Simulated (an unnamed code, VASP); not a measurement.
# B2H3N2F (F-BN-H chair under H-BN-H chair, AB) in two plane-wave programs, part 2 of 2

One calculation is typed for both programs; each brings its own data sets. How far apart do they land? Of the first pair: The structure shown is the start of the unnamed-code relaxation below; VASP solves that cell, so the two are compared at the walk's first step.

VASP 6.6.1 and the unnamed code.

So far: Starting point; the unnamed code: relaxation, PBE with D3(BJ).

## 3. VASP: single point, PBE with D3(BJ), start cell, pair 1

Level of this step: PBE with D3(BJ); plane waves and PAW (H, N, B, F) (VASP).

The same cell, functional, mesh and smearing now go to VASP, with its own data sets.

Lines of VASP's logs that name or quote its potential files are left out.

INCAR reads:

```
SYSTEM = B2H3N2F
PREC = Accurate
ENCUT = 520
EDIFF = 1E-06
NELM = 120
ISMEAR = -1
SIGMA = 0.05
LREAL = .FALSE.
ALGO = Normal
GGA = PE
IVDW = 12
NBANDS = 21
LORBIT = 11
LWAVE = .FALSE.
LCHARG = .FALSE.
ISIF = 2
LDIPOL = .TRUE.
IDIPOL = 3
DIPOL = 0.5 0.5 0.5
LVHAR = .TRUE.
LASPH = .TRUE.
GGA_COMPAT = .FALSE.
NELMDL = -8
KPAR = 2
```

POSCAR reads:

```
B2H3N2F
1.0
    2.5575000000      0.0000000000      0.0000000000
   -1.2787500000      2.2148600000      0.0000000000
    0.0000000000      0.0000000000     47.2333330000
H N B F
3 2 2 1
Direct
    0.6666665914      0.3333331829      0.4139026141
    0.9999999248      0.9999998495      0.5292166657
    0.6666665914      0.3333331829      0.5860973859
    0.6666665914      0.3333331829      0.4354975331
    0.9999999248      0.9999998495      0.5508115847
    0.3333332581      0.6666665162      0.4464361429
    0.6666665914      0.3333331829      0.5617501733
    0.3333332581      0.6666665162      0.4762879427
```

KPOINTS reads:

```
Automatic mesh
0
Gamma
12 12 1
0 0 0
```

The projector-augmented-wave data sets are H, N, B and F (PBE family, release 64).

Started as:

```console
$ mpirun -np 2 vasp_std
```

Numbers of over 12 decimals in the logs are rounded to 6 here.

What it wrote:

```text
[banner, memory and clock lines left out]
running    2 mpi-ranks, on    1 nodes
 distrk:  each k-point on    1 cores,    2 groups
 distr:  one band on    1 cores,    1 groups

 POSCAR found type information on POSCAR H N B F
 POSCAR found :  4 types and       8 ions
 LDA part: xc-table for (Slater+PW92), standard interpolation
 POSCAR, INCAR and KPOINTS ok, starting setup
 FFT: planning ... GRIDC
 FFT: planning ... GRID_SOFT
 FFT: planning ... GRID
 WAVECAR not read
 entering main loop
       N       E                     dE             d eps       ncg     rms          rms(c)
DAV:   1     0.210019491105E+03    0.21002E+03   -0.10742E+04   942   0.926E+02
DAV:   2    -0.249277397076E+02   -0.23495E+03   -0.21042E+03  1185   0.215E+02
DAV:   3    -0.534619305727E+02   -0.28534E+02   -0.28431E+02   984   0.922E+01
DAV:   4    -0.541860818975E+02   -0.72415E+00   -0.72277E+00  1151   0.169E+01
DAV:   5    -0.541973813689E+02   -0.11299E-01   -0.11294E-01  1103   0.185E+00
DAV:   6    -0.541976276143E+02   -0.24625E-03   -0.24619E-03  1159   0.277E-01
DAV:   7    -0.541976347431E+02   -0.71289E-05   -0.71286E-05  1122   0.403E-02
DAV:   8    -0.541976350092E+02   -0.26611E-06   -0.26621E-06  1124   0.796E-03    0.121E+01
DAV:   9    -0.501992035440E+02    0.39984E+01   -0.79454E+00  1016   0.183E+01    0.589E+00
DAV:  10    -0.496044476113E+02    0.59476E+00   -0.19750E+00  1058   0.776E+00    0.355E+00
DAV:  11    -0.495170496301E+02    0.87398E-01   -0.56501E-01  1059   0.410E+00    0.104E+00
DAV:  12    -0.495400980707E+02   -0.23048E-01   -0.30519E-01  1110   0.161E+00    0.639E-01
DAV:  13    -0.495139665668E+02    0.26132E-01   -0.24935E-01  1074   0.145E+00    0.446E-01
DAV:  14    -0.495089920476E+02    0.49745E-02   -0.27260E-02   945   0.918E-01    0.206E-01
[...]
DAV:  22    -0.495056583334E+02   -0.23417E-04   -0.70042E-06   862   0.124E-02    0.463E-03
DAV:  23    -0.495056878309E+02   -0.29497E-04   -0.33879E-06   863   0.947E-03    0.157E-03
DAV:  24    -0.495057190661E+02   -0.31235E-04   -0.21137E-06   736   0.559E-03    0.165E-03
DAV:  25    -0.495057346793E+02   -0.15613E-04   -0.81249E-07   732   0.409E-03    0.987E-04
DAV:  26    -0.495057453389E+02   -0.10660E-04   -0.53625E-07   707   0.238E-03    0.588E-04
DAV:  27    -0.495057485487E+02   -0.32098E-05   -0.99321E-08   708   0.168E-03    0.333E-04
DAV:  28    -0.495057505745E+02   -0.20259E-05   -0.55694E-08   659   0.107E-03    0.264E-04
DAV:  29    -0.495057513688E+02   -0.79421E-06   -0.22156E-08   670   0.601E-04
   1 F= -.50151219E+02 E0= -.50148272E+02  d E =-.589383E-02
```

From OUTCAR (step 3):

```text
ion  position               nearest neighbor table
   1  0.667  0.333  0.414-   4 1.02
   2  1.000  1.000  0.529-   5 1.02
   3  0.667  0.333  0.586-   7 1.15
   4  0.667  0.333  0.435-   1 1.02   6 1.56   6 1.56   6 1.56
   5  1.000  1.000  0.551-   2 1.02   7 1.56   7 1.56   7 1.56
   6  0.333  0.667  0.446-   8 1.41   4 1.56   4 1.56   4 1.56
   7  0.667  0.333  0.562-   3 1.15   5 1.56   5 1.56   5 1.56
   8  0.333  0.667  0.476-   6 1.41

  LATTYP: Found a hexagonal cell.
 ALAT       =     2.5575000000
 C/A-ratio  =    18.4685564027

 Subroutine GETGRP returns: Found  6 space group operations
 (whereof  6 operations were pure point group operations)

The static configuration has the point symmetry C_3v.

 Found     19 irreducible k-points:

   k-points           NKPTS =     19   k-points in BZ     NKDIM =     19   number of bands    NBANDS=     21

   dimension x,y,z NGX =    20 NGY =   20 NGZ =  360
   dimension x,y,z NGXF=    40 NGYF=   40 NGZF=  720

   ENCUT  =  520.0 eV  38.22 Ry    6.18 a.u.   4.76  4.76 87.82*2*pi/ulx,y,z

   NELECT =      26.0000    total number of electrons

 k-points in reciprocal lattice and weights: Automatic mesh
   0.00000000  0.00000000  0.00000000       0.007
   0.08333333 -0.00000000  0.00000000       0.042
   0.16666667 -0.00000000  0.00000000       0.042
   0.25000000 -0.00000000  0.00000000       0.042
   0.33333333  0.00000000  0.00000000       0.042
   0.41666667 -0.00000000  0.00000000       0.042
   0.50000000 -0.00000000  0.00000000       0.021
   0.08333333  0.08333333  0.00000000       0.042
   0.16666667  0.08333333  0.00000000       0.083
[...]
0.33333333  0.25000000  0.00000000       0.083
   0.33333333  0.33333333  0.00000000       0.014

 dipolmoment           0.000000      0.000000      0.187996 electrons x Angstroem

 average (electrostatic) potential at core
       1 -45.6151       2 -41.5440       3 -36.6192       4 -74.7666       5 -71.0414
       6 -38.4648       7 -33.3699       8 -83.7579

 E-fermi :  -3.8216

 k-point     1 :       0.0000    0.0000    0.0000
  band No.  band energies     occupation
    ...
      8      -8.0800      2.00000
      9      -6.5498      2.00000
     10      -6.5498      2.00000
     11      -5.2154      2.00000
     12      -4.0354      1.97258
     13      -3.6141      0.03107
     14      -3.6141      0.03107
     15      -1.7726      0.00000
     16      -1.2130      0.00000
     17      -0.7804      0.00000
    ...

 k-point     2 :       0.0833   -0.0000    0.0000
  band No.  band energies     occupation
    ...
     10      -6.5978      2.00000
     11      -5.1380      2.00000
     12      -4.2392      1.99953
     13      -3.8468      1.24693
     14      -3.8297      1.08125
     15      -1.5672      0.00000
     16      -1.0016      0.00000
     17      -0.5709      0.00000
     18       0.0708      0.00000
     19       0.9061      0.00000
    ...

 k-point     3 :       0.1667   -0.0000    0.0000
  band No.  band energies     occupation
    ...
      9      -7.5200      2.00000
     10      -6.7219      2.00000
     11      -5.7958      2.00000
     12      -4.8844      2.00000
     13      -4.3624      1.99996
     14      -3.3042      0.00006
     15      -0.9557      0.00000
     16      -0.3681      0.00000
     17       0.0553      0.00000
     18       0.6955      0.00000
    ...

 Edisp (eV)   -0.64547

  Total       2.87407     2.87407     0.32992     0.00000    -0.00000     0.00000
  in kB      17.21068    17.21068     1.97564     0.00000    -0.00000     0.00000
  external pressure =       12.13 kB  Pullay stress =        0.00 kB

  energy-cutoff  :      520.00
  volume of cell :      267.55
      direct lattice vectors                 reciprocal lattice vectors
     2.557500000  0.000000000  0.000000000     0.391006843  0.225747903  0.000000000
    -1.278750000  2.214860000  0.000000000     0.000000000  0.451495806  0.000000000
     0.000000000  0.000000000 47.233333000     0.000000000  0.000000000  0.021171489

 POSITION                                       TOTAL-FORCE (eV/Angst)
 -----------------------------------------------------------------------------------
      1.27875      0.73829     19.55000        -0.000000      0.000000     -0.478516
      1.27875      2.21486     24.99667        -0.000000      0.000000     -0.530790
      1.27875      0.73829     27.68333        -0.000000      0.000000      1.234158
      1.27875      0.73829     20.57000         0.000000      0.000000      0.074527
      1.27875      2.21486     26.01667         0.000000     -0.000000     -0.240090
     -0.00000      1.47657     21.08667        -0.000000      0.000000      1.999828
      1.27875      0.73829     26.53333        -0.000000      0.000000     -0.552818
     -0.00000      1.47657     22.49667         0.000000     -0.000000     -1.506298
 -----------------------------------------------------------------------------------
    total drift:                                0.000001      0.001165     -0.000797

  FREE ENERGIE OF THE ION-ELECTRON SYSTEM (eV)
  ---------------------------------------------------
  free  energy   TOTEN  =       -50.1512192915 eV

  energy  without entropy=      -50.1453254620  energy(sigma->0) =      -50.14827238

 vacuum level on the upper side and lower side of the slab         4.623        -1.382

 total charge
# of ion       s       p       d       tot
------------------------------------------
    1        0.651   0.083   0.000   0.734
    2        0.654   0.082   0.000   0.736
    3        0.661   0.025   0.000   0.686
    4        1.230   2.779   0.000   4.009
    5        1.228   2.745   0.000   3.972
    6        0.671   1.347   0.000   2.017
    7        0.704   1.407   0.000   2.111
    8        1.746   4.400   0.000   6.146
--------------------------------------------------
tot          7.544  12.868   0.000  20.412

[... 3 further parts left out ...]
```

## 4. Side by side

Known differences besides the potentials themselves: the unnamed code cuts the interaction across the vacuum, VASP repeats the sheet with a dipole correction (LDIPOL); the cutoff is 420 eV in the unnamed code and 520 eV in VASP. Total energies have different zeros and are not compared.

Forces (eV/Å; atoms numbered as in POSCAR):

```
atom       unnamed x, y, z          VASP x, y, z
  H1  0.000, 0.000, -0.457  0.000, 0.000, -0.479
  H2  0.000, 0.000, -0.516  0.000, 0.000, -0.531
  H3   0.000, 0.000, 1.223   0.000, 0.000, 1.234
  N4   0.000, 0.000, 0.082   0.000, 0.000, 0.075
  N5  0.000, 0.000, -0.219  0.000, 0.000, -0.240
  B6   0.000, 0.000, 2.197   0.000, 0.000, 2.000
  B7  0.000, 0.000, -0.575  0.000, 0.000, -0.553
  F8  0.000, 0.000, -1.735  0.000, 0.000, -1.506
```

The forces differ by 62 meV/Å r.m.s., which is 10.4 % of the r.m.s. force of 0.601 eV/Å (both taken over all components). Where the cell holds vacuum, a pressure given here is an average over it and none of the material.

## 5. The unnamed code: relaxation, PBE with D3(BJ)

This run makes the geometry at which the two programs are then compared.

The structure compared here is the end of the unnamed-code relaxation.

This is the run of step 2 again, met here at its other cell.

## 6. VASP: single point, PBE with D3(BJ), relaxed cell, pair 2

The same cell, functional, mesh and smearing now go to VASP, with its own data sets.

INCAR is that of step 3.

POSCAR reads:

```
B2H3N2F
1.0
    2.6019913790      0.0000000000      0.0000000000
   -1.3009956895      2.2533906347      0.0000000000
    0.0000000000      0.0000000000     47.2333333334
H N B F
3 2 2 1
Direct
    0.6666666666      0.3333333334      0.4185497825
    1.0000000000      0.0000000000      0.5239962722
    0.6666666666      0.3333333334      0.5823531826
    0.6666666666      0.3333333334      0.4403479354
    1.0000000000      0.0000000000      0.5457813408
    0.3333333333      0.6666666667      0.4516188379
    0.6666666666      0.3333333334      0.5570285119
    0.3333333333      0.6666666667      0.4803241367
```

KPOINTS is that of step 3.

Started as:

```console
$ mpirun -np 2 vasp_std
```

What it wrote:

```text
[... set-up lines as in an earlier step ...]
 entering main loop
       N       E                     dE             d eps       ncg     rms          rms(c)
DAV:   1     0.211453167845E+03    0.21145E+03   -0.10377E+04   902   0.912E+02
DAV:   2    -0.254381340252E+02   -0.23689E+03   -0.21264E+03  1169   0.217E+02
DAV:   3    -0.532814985655E+02   -0.27843E+02   -0.27757E+02   994   0.929E+01
DAV:   4    -0.539787701853E+02   -0.69727E+00   -0.69597E+00  1162   0.169E+01
[...]
DAV:  29    -0.496573713781E+02   -0.42029E-05   -0.15257E-07   677   0.250E-03    0.490E-04
DAV:  30    -0.496573744282E+02   -0.30501E-05   -0.16015E-07   686   0.195E-03    0.571E-04
DAV:  31    -0.496573749935E+02   -0.56527E-06   -0.25407E-08   693   0.102E-03
   1 F= -.50306795E+02 E0= -.50303682E+02  d E =-.622561E-02
```

From OUTCAR (step 6):

```text
 Edisp (eV)   -0.64942

  Total      -0.10114    -0.10114     0.31824     0.00000     0.00000     0.00000
  in kB      -0.58513    -0.58513     1.84111     0.00000     0.00000     0.00000
  external pressure =        0.22 kB  Pullay stress =        0.00 kB

 POSITION                                       TOTAL-FORCE (eV/Angst)
 -----------------------------------------------------------------------------------
      1.30100      0.75113     19.76950        -0.000000     -0.000000     -0.021606
      0.00000      0.00000     24.75009        -0.000000     -0.000000     -0.015548
      1.30100      0.75113     27.50648        -0.000000     -0.000000      0.009297
      1.30100      0.75113     20.79910         0.000000     -0.000000     -0.003496
      0.00000      0.00000     25.77907        -0.000000     -0.000000     -0.015023
     -0.00000      1.50226     21.33146         0.000000      0.000000     -0.241294
      1.30100      0.75113     26.31031        -0.000000     -0.000000      0.018302
     -0.00000      1.50226     22.68731         0.000000      0.000000      0.269367
 -----------------------------------------------------------------------------------
    total drift:                                0.000001     -0.000001     -0.000703

  FREE ENERGIE OF THE ION-ELECTRON SYSTEM (eV)
  ---------------------------------------------------
  free  energy   TOTEN  =       -50.3067945383 eV

  energy  without entropy=      -50.3005689235  energy(sigma->0) =      -50.30368173

[... 1 part as in an earlier step ...]

[... 2 further parts left out ...]
[key lines of the parts left out:]
E-fermi :  -3.8193
```

## 7. Side by side

Forces (eV/Å; atoms numbered as in POSCAR):

```
atom      unnamed x, y, z          VASP x, y, z
  H1  0.000, 0.000, 0.000  0.000, 0.000, -0.022
  H2  0.000, 0.000, 0.000  0.000, 0.000, -0.016
  H3  0.000, 0.000, 0.000   0.000, 0.000, 0.009
  N4  0.000, 0.000, 0.000  0.000, 0.000, -0.003
  N5  0.000, 0.000, 0.000  0.000, 0.000, -0.015
  B6  0.000, 0.000, 0.000  0.000, 0.000, -0.241
  B7  0.000, 0.000, 0.000   0.000, 0.000, 0.018
  F8  0.000, 0.000, 0.000   0.000, 0.000, 0.269
```

The forces differ by 74 meV/Å r.m.s., where the r.m.s. force is 0.000 eV/Å in the unnamed code and 0.074 eV/Å in VASP: the atoms lie near their places of rest in the unnamed code, so a percentage would say little (all taken over all components). Where the cell holds vacuum, a pressure given here is an average over it and none of the material.

## 8. Summary of results

| Item | Value |
| --- | --- |
| r.m.s. force difference (single point, PBE with D3(BJ), start cell, pair 1) | 10 % of the r.m.s. force |
| r.m.s. force difference (single point, PBE with D3(BJ), relaxed cell, pair 2) | 74 meV/Å |

What this shows: The r.m.s. force difference is 74 meV/Å (single point, PBE with D3(BJ), relaxed cell, pair 2), beyond the 12 meV/Å picked in this series as the mark of a large difference. What causes the difference of the single point, PBE with D3(BJ), start cell, pair 1 pair stays open here. What causes the difference of the single point, PBE with D3(BJ), relaxed cell, pair 2 pair stays open here. How closely two codes agree says nothing of how well the functional describes the real material.

[Lines on the potential files, build, host, timing and source positions are cut from VASP's logs without a mark.]

[Logs are printed without paths, hosts, clocks, repeated set-up lines and the standing remarks that a program may print on its own settings, such as how far it seeks lower states.]

[Hosts, paths, dates, database ids (printed as entryN), source tags and the programs' standing remarks are cut or masked in the printed files.]

[VASP runs that did not converge can be left out without a line of their own.]
